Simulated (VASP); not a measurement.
# BaMnO3 (Pm-3m) in VASP: a series of runs

The runs below take BaMnO3 through single point, with PBEsol+U.

Program: VASP 6.6.1. These are calculated values, not measurements. Logs are shortened: lines on timing, memory, paths and dates and some standing lists are left out, and cuts for length are marked.

### Step 1. The cell of the first run

It takes space group Pm-3m (No. 221, cubic). Conventional cell: a = 4.018 Å, b = 4.018 Å, c = 4.018 Å, α = 90.00°, β = 90.00°, γ = 90.00°. Ba (site symmetry m-3m) has 12 O at 2.84 Å and 8 Mn at 3.48 Å within 3.7 Å. Mn (site symmetry m-3m) has 6 O at 2.01 Å within 2.7 Å. O (site symmetry 4/mmm) has 2 Mn at 2.01 Å within 2.7 Å.

### Step 2. Single point, PBEsol+U

Input file INCAR:

```
ALGO     = Normal         # electronic algorithm
EDIFF    = 1E-6           # SCF threshold, eV
ENCUT    = 700            # plane-wave cutoff, eV
GGA      = PS             # functional
GGA_COMPAT= False        
ISIF     = 2              # what is computed and relaxed
ISMEAR   = 0              # smearing method
LASPH    = True           # aspherical terms in the spheres
LCHARG   = True           # write CHGCAR
LDAU     = True           # DFT+U
LDAUJ    = 0 0 0        
LDAUL    = -1 2 1         # shell
LDAUPRINT= 1            
LDAUTYPE = 2            
LDAUU    = 0 4.45 2.82    # U, eV
LELF     = True           # ELF
LMAXMIX  = 4              # l up to which the mixer works
LREAL    = False          # projectors in reciprocal space
LVHAR    = True         
LWAVE    = False          # write WAVECAR
NBANDS   = 30             # bands
NELM     = 200            # most SCF steps
PREC     = Accurate       # precision mode
SIGMA    = 0.0274         # smearing width, eV
```

Input file KPOINTS:

```
k-points
0
Gamma
  5 5 5
```

Input file POSCAR:

```
BaMnO3
1.0
    4.0178082100      0.0000000000      0.0000000000
    0.0000000000      4.0178082100      0.0000000000
    0.0000000000      0.0000000000      4.0178082100
Ba Mn O
1 1 3
Direct
    0.5000000000      0.5000000000      0.5000000000
    0.0000000000      0.0000000000      0.0000000000
    0.0000000000      0.5000000000      0.0000000000
    0.5000000000      0.0000000000      0.0000000000
    0.0000000000      0.0000000000      0.5000000000
```

Potentials or basis: VASP PAW PBE potentials, release 64 (Ba_sv, Mn_sv, O).

Command:

```console
cat potpaw_PBE.64/Ba_sv/POTCAR potpaw_PBE.64/Mn_sv/POTCAR potpaw_PBE.64/O/POTCAR > POTCAR
mpirun -np 1 vasp_std > vasp.out
```

OUTCAR:

```text
EDIFF = 1E-6
   ENCUT = 700
   GGA = PS
   ISIF = 2
   ISMEAR = 0
   LASPH = True
   LREAL = False
   NELM = 200
   PREC = Accurate

 ion  position               nearest neighbor table
   1  0.500  0.500  0.500-   3 2.84   4 2.84   5 2.84   3 2.84   4 2.84   4 2.84   5 2.84   4 2.84
                             3 2.84   5 2.84   3 2.84   5 2.84   2 3.48   2 3.48   2 3.48   2 3.48
   2  0.000  0.000  0.000-   3 2.01   4 2.01   5 2.01   5 2.01   3 2.01   4 2.01   1 3.48   1 3.48
                             1 3.48   1 3.48   1 3.48   1 3.48   1 3.48   1 3.48
   3  0.000  0.500  0.000-   2 2.01   2 2.01   1 2.84   1 2.84   1 2.84   1 2.84
   4  0.500  0.000  0.000-   2 2.01   2 2.01   1 2.84   1 2.84   1 2.84   1 2.84
   5  0.000  0.000  0.500-   2 2.01   2 2.01   1 2.84   1 2.84   1 2.84   1 2.84

  LATTYP: Found a simple cubic cell.
 ALAT       =     4.0178082100

  Lattice vectors:

 A1 = (   4.0178082100,   0.0000000000,   0.0000000000)
 A2 = (   0.0000000000,   4.0178082100,   0.0000000000)
 A3 = (   0.0000000000,   0.0000000000,   4.0178082100)

Analysis of symmetry for initial positions (statically):
=====================================================================
 Subroutine PRICEL returns:
 Original cell was already a primitive cell.

 Routine SETGRP: Setting up the symmetry group for a
 simple cubic supercell.

 Subroutine GETGRP returns: Found 48 space group operations
 (whereof 48 operations were pure point group operations)
 out of a pool of 48 trial point group operations.

The static configuration has the point symmetry O_h .

Analysis of symmetry for dynamics (positions and initial velocities):
=====================================================================
 Subroutine PRICEL returns:
 Original cell was already a primitive cell.

 Routine SETGRP: Setting up the symmetry group for a
 simple cubic supercell.

 Subroutine GETGRP returns: Found 48 space group operations
 (whereof 48 operations were pure point group operations)
 out of a pool of 48 trial point group operations.

The dynamic configuration has the point symmetry O_h .

 Subroutine INISYM returns: Found 48 space group operations
 (whereof 48 operations are pure point group operations),
 and found     1 'primitive' translations

----------------------------------------------------------------------------------------

                                     Primitive cell

  volume of cell :      64.8586

  direct lattice vectors                    reciprocal lattice vectors
     4.017808210  0.000000000  0.000000000     0.248891920  0.000000000  0.000000000
     0.000000000  4.017808210  0.000000000     0.000000000  0.248891920  0.000000000
     0.000000000  0.000000000  4.017808210     0.000000000  0.000000000  0.248891920

  length of vectors
     4.017808210  4.017808210  4.017808210     0.248891920  0.248891920  0.248891920

  position of ions in fractional coordinates (direct lattice)
     0.500000000  0.500000000  0.500000000
     0.000000000  0.000000000  0.000000000
     0.000000000  0.500000000  0.000000000
     0.500000000  0.000000000  0.000000000
     0.000000000  0.000000000  0.500000000

  ion indices of the primitive-cell ions
   primitive index   ion index
                 1           1
                 2           2
                 3           3
                 4           4
                 5           5

----------------------------------------------------------------------------------------

 KPOINTS: k-points

Automatic generation of k-mesh.
 Grid dimensions read from file:
 generate k-points for:    5    5    5

 Generating k-lattice:

  Cartesian coordinates                     Fractional coordinates (reciprocal lattice)
     0.049778384  0.000000000  0.000000000     0.200000000  0.000000000  0.000000000
     0.000000000  0.049778384  0.000000000     0.000000000  0.200000000  0.000000000
     0.000000000  0.000000000  0.049778384     0.000000000  0.000000000  0.200000000

  Length of vectors
     0.049778384  0.049778384  0.049778384

  Shift w.r.t. Gamma in fractional coordinates (k-lattice)
     0.000000000  0.000000000  0.000000000

 Subroutine IBZKPT returns following result:
 ===========================================

 Found     10 irreducible k-points:

 Following reciprocal coordinates:
            Coordinates               Weight
  0.000000  0.000000  0.000000      1.000000
  0.200000  0.000000  0.000000      6.000000
  0.400000  0.000000  0.000000      6.000000
  0.200000  0.200000  0.000000     12.000000
  0.400000  0.200000  0.000000     24.000000
  0.400000  0.400000  0.000000     12.000000
  0.200000  0.200000  0.200000      8.000000
  0.400000  0.200000  0.200000     24.000000
  0.400000  0.400000  0.200000     24.000000
  0.400000  0.400000  0.400000      8.000000
   k-points           NKPTS =     10   k-points in BZ     NKDIM =     10   number of bands    NBANDS=     30
   number of dos      NEDOS =    301   number of ions     NIONS =      5
   total plane-waves  NPLWV =  46656
   dimension x,y,z NGX =    36 NGY =   36 NGZ =   36
   dimension x,y,z NGXF=    72 NGYF=   72 NGZF=   72
   ions per type =               1   1   3
   NGX,Y,Z   is equivalent  to a cutoff of  14.90, 14.90, 14.90 a.u.
   NGXF,Y,Z  is equivalent  to a cutoff of  29.79, 29.79, 29.79 a.u.
 SYSTEM =  unknown system
   PREC   = accura    normal or accurate (medium, high low for compatibility)
   ISTART =      0    job   : 0-new  1-cont  2-samecut
   ICHARG =      2    charge: 1-file 2-atom 10-const
   ISPIN  =      1    spin polarized calculation?
   LNONCOLLINEAR =      F non collinear calculations
   LSORBIT =      F    spin-orbit coupling
   LASPH  =      T    aspherical Exc in radial PAW
   ENCUT  =  700.0 eV  51.45 Ry    7.17 a.u.   8.67  8.67  8.67*2*pi/ulx,y,z
   NELM   =    200;   NELMIN=  2; NELMDL= -5     # of ELM steps
   EDIFF  = 0.1E-05   stopping-criterion for ELM
   LREAL  =      F    real-space projection
[... 7 lines left out ...]
   TEBEG  =    0.0;   TEEND  =   0.0 temperature during run
   PSTRESS=    0.0 pullay stress
   NELECT =      43.0000    total number of electrons
   NUPDOWN=      -1.0000    fix difference up-down
   EMIN   =  10.00;   EMAX   =-10.00  energy-range for DOS
   EFERMI =   0.00;   METHOD = LEGACY
   ISMEAR =     0;   SIGMA  =   0.03  broadening in eV -4-tet -1-fermi 0-gaus
   EFERMI_NEDOS =   21; number of points for ismear=-14 and -15
   IALGO  =     38    algorithm
   IMIX   =      4    mixing-type and parameters
     AMIX     =   0.40;   BMIX     =  1.00
     AMIX_MAG =   1.60;   BMIX_MAG =  1.00
  volume/ion in A,a.u.               =      12.97        87.54
  Fermi-wavevector in a.u.,A,eV,Ry     =   1.427497  2.697578 27.725229  2.037747
  Thomas-Fermi vector in A             =   2.547660
   LORBIT       =      0    0 simple, 1 ext, 2 COOP (PROOUT), +10 PAW based schemes
 LDA+U is selected, type is set to LDAUTYPE =  2
   angular momentum for each species LDAUL =    -1    2    1
   U (eV)           for each species LDAUU =   0.0  4.5  2.8
   J (eV)           for each species LDAUJ =   0.0  0.0  0.0
   GGA     = PS    functional components
   LHFCALC =     F    Hartree Fock is set to
   AEXX    =    0.0000 exact exchange contribution
   IVDW    =     0    specifies the selected vdW correction
   LEPSILON=     F    determine dielectric tensor
   LRPA    =     F    only Hartree local field effects (RPA)
 non-spin polarized calculation
 Gauss-broadening in eV      SIGMA  =   0.03
  energy-cutoff  :      700.00
  volume of cell :       64.86
 maximum number of plane-waves:      2777
 NGX is ok and might be reduce to    36
   NGX = 17   NGY = 17   NGZ = 17

atom =   2  type =  2  l = 2

 onsite density matrix

spin component  1

  0.5893  0.0000  0.0000 -0.0000  0.0000
  0.0000  0.5893  0.0000  0.0000  0.0000
  0.0000  0.0000  0.2246 -0.0000  0.0000
 -0.0000  0.0000 -0.0000  0.5893 -0.0000
  0.0000  0.0000  0.0000 -0.0000  0.2246

spin component  2

  0.5893  0.0000  0.0000 -0.0000  0.0000
  0.0000  0.5893  0.0000  0.0000  0.0000
  0.0000  0.0000  0.2246 -0.0000  0.0000
 -0.0000  0.0000 -0.0000  0.5893 -0.0000
  0.0000  0.0000  0.0000 -0.0000  0.2246

 occupancies and eigenvectors

  o =  0.2246  v =  0.0000  0.0000 -0.1580  0.0000  0.9874  0.0000  0.0000  0.0000  0.0000  0.0000      0.0000  0.0000  0.0000  0.0000  0.0000  0.0000  0.0000  0.0000  0.0000  0.0000
  o =  0.2246  v =  0.0000  0.0000  0.0000  0.0000  0.0000  0.0000  0.0000 -0.1580  0.0000  0.9874      0.0000  0.0000  0.0000  0.0000  0.0000  0.0000  0.0000  0.0000  0.0000  0.0000
  o =  0.2246  v =  0.0000 -0.0000  0.9874 -0.0000  0.1580  0.0000  0.0000  0.0000  0.0000  0.0000      0.0000  0.0000  0.0000  0.0000  0.0000  0.0000  0.0000  0.0000  0.0000  0.0000
  o =  0.2246  v =  0.0000  0.0000  0.0000  0.0000  0.0000  0.0000 -0.0000  0.9874 -0.0000  0.1580      0.0000  0.0000  0.0000  0.0000  0.0000  0.0000  0.0000  0.0000  0.0000  0.0000
  o =  0.5893  v =  0.0000  0.0000  0.0000  0.0000  0.0000  0.0000 -0.1093  0.0000  0.9940  0.0000      0.0000  0.0000  0.0000  0.0000  0.0000  0.0000  0.0000  0.0000  0.0000  0.0000
  o =  0.5893  v =  0.0000 -0.1093  0.0000  0.9940  0.0000  0.0000  0.0000  0.0000  0.0000  0.0000      0.0000  0.0000  0.0000  0.0000  0.0000  0.0000  0.0000  0.0000  0.0000  0.0000
  o =  0.5893  v =  0.0000  0.0000  0.0000  0.0000  0.0000  0.0000  0.9940 -0.0000  0.1093 -0.0000      0.0000  0.0000  0.0000  0.0000  0.0000  0.0000  0.0000  0.0000  0.0000  0.0000
  o =  0.5893  v =  0.0000  0.9940 -0.0000  0.1093 -0.0000  0.0000  0.0000  0.0000  0.0000  0.0000      0.0000  0.0000  0.0000  0.0000  0.0000  0.0000  0.0000  0.0000  0.0000  0.0000
  o =  0.5893  v =  0.0000  0.0000  0.0000  0.0000  0.0000  1.0000  0.0000  0.0000  0.0000  0.0000      0.0000  0.0000  0.0000  0.0000  0.0000  0.0000  0.0000  0.0000  0.0000  0.0000
  o =  0.5893  v =  1.0000  0.0000  0.0000  0.0000  0.0000  0.0000  0.0000  0.0000  0.0000  0.0000      0.0000  0.0000  0.0000  0.0000  0.0000  0.0000  0.0000  0.0000  0.0000  0.0000

 number of electron      43.0000010 magnetization

 Free energy of the ion-electron system (eV)
  ---------------------------------------------------
  ext. energy  EPLUGINS =         0.00000000
  ---------------------------------------------------
  free energy    TOTEN  =       -26.18076153 eV

  energy without entropy =      -26.17520340  energy(sigma->0) =      -26.17798246

 E-fermi :   4.1134     XC(G=0): -11.4610

 val. band max:        4.0943016431   @ k =   0.4000   0.2000   0.2000
 cond. band min:       4.1201714925   @ k =   0.4000   0.2000   0.0000
 fundamental gap:      0.0258698494
 Fermi energy:         4.1133654759

 k-point     1 :       0.0000    0.0000    0.0000
  band No.  band energies     occupation
      1     -75.8300      2.00000
      2     -44.6328      2.00000
      3     -44.6328      2.00000
      4     -44.6328      2.00000
      5     -21.2766      2.00000
      6     -13.4495      2.00000
[... 22 lines left out ...]
     29      11.6677      0.00000
     30      11.6677      0.00000

 k-point     2 :       0.2000    0.0000    0.0000
  band No.  band energies     occupation
      1     -75.8300      2.00000
      2     -44.6338      2.00000
      3     -44.6327      2.00000
      4     -44.6327      2.00000
      5     -21.2398      2.00000
      6     -13.4648      2.00000
[... 22 lines left out ...]
     29      11.7042      0.00000
     30      12.1634      0.00000

 k-point     3 :       0.4000    0.0000    0.0000
  band No.  band energies     occupation
      1     -75.8300      2.00000
      2     -44.6355      2.00000
      3     -44.6327      2.00000
      4     -44.6327      2.00000
      5     -21.1785      2.00000
      6     -13.5479      2.00000
[... 220 lines left out ...]
     29      12.1503      0.00000
     30      13.4349      0.00000

 k-point    10 :       0.4000    0.4000    0.4000
  band No.  band energies     occupation
      1     -75.8299      2.00000
      2     -44.6351      2.00000
      3     -44.6351      2.00000
      4     -44.6351      2.00000
      5     -21.0422      2.00000
      6     -12.7844      2.00000
[... 22 lines left out ...]
     29      13.2790      0.00000
     30      13.2790      0.00000

------------------------ aborting loop because EDIFF is reached ----------------------------------------

  FORCE on cell =-STRESS in cart. coord.  units (eV):
  Direction    XX          YY          ZZ          XY          YZ          ZX
  --------------------------------------------------------------------------------------
  -------------------------------------------------------------------------------------
  Total       -7.1099427     -7.1099427     -7.1099427      0.0000000      0.0000000     -0.0000000
  in kB     -175.6341953   -175.6341953   -175.6341953      0.0000000      0.0000000     -0.0000000
  external PRESSURE =    -175.6341953 kB  Pullay stress =       0.0000000 kB

 VOLUME and BASIS-vectors are now :
 -----------------------------------------------------------------------------
  energy-cutoff  :      700.00
  volume of cell :       64.86
      direct lattice vectors                 reciprocal lattice vectors
     4.017808210  0.000000000  0.000000000     0.248891920  0.000000000  0.000000000
     0.000000000  4.017808210  0.000000000     0.000000000  0.248891920  0.000000000
     0.000000000  0.000000000  4.017808210     0.000000000  0.000000000  0.248891920

 POSITION                                       TOTAL-FORCE (eV/Angst)
 -----------------------------------------------------------------------------------
      2.00890      2.00890      2.00890         0.000000      0.000000      0.000000
      0.00000      0.00000      0.00000         0.000000      0.000000      0.000000
      0.00000      2.00890      0.00000         0.000000      0.000000      0.000000
      2.00890      0.00000      0.00000         0.000000      0.000000      0.000000
      0.00000      0.00000      2.00890         0.000000      0.000000      0.000000
 -----------------------------------------------------------------------------------
    total drift:                               -0.000000      0.000000     -0.000000

  FREE ENERGIE OF THE ION-ELECTRON SYSTEM (eV)
  ---------------------------------------------------
  free  energy   TOTEN  =       -26.1807615251 eV

  energy  without entropy=      -26.1752033967  energy(sigma->0) =      -26.17798246
```

Wall time 26 s (1 thread of AMD EPYC 9R45 (Zen 5), shared host); peak memory 0.19 GiB.

Results:

```yaml
Free_energy: -26.1808 eV
Pressure: -17.6 GPa
Band_gap_on_the_k_mesh: zero (an odd number of electrons rules out a gap without spin polarisation)
```

Eigenvalues of the final occupation matrices:
```
    site  spin  trace               eigenvalues
site 2 d     1   2.22  0.22 0.22 0.59 0.59 0.59
site 2 d     2   2.22  0.22 0.22 0.59 0.59 0.59
```

Caveat: the cell stands under tension; the PAW data sets were made with another functional, which shifts forces and pressure a little; spin-orbit coupling is left out, which moves the levels of the heavy elements; an odd number of electrons without spin polarisation forces a metal; a magnetic or distorted state may lie lower; the run has no spin polarisation; U without spin polarisation on a metal has little footing. Spin polarisation is off, so any magnetic state and its effect on volume and gap are missing.

(Part 1 of 2 ends here.)

The gap in the log of VASP goes by the Fermi energy; the results here count the filled bands.